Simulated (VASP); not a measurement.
Computed with r2SCAN meta-GGA, VASP's PBE PAW potentials (set 64) (plane waves; VASP). Each cell was relaxed at this level, without spin-orbit coupling.

Task: Which of these comes out without a gap?
A. Te, P3_121 (152)
B. BP, F-43m (216)
C. Pt, Fm-3m (225)
D. Na2S, Fm-3m (225)

Result: C, Pt, Fm-3m (225). The others have gaps of 0.49 eV (Te, P3_121 (152)), 1.45 eV (BP, F-43m (216)), 3.15 eV (Na2S, Fm-3m (225)).
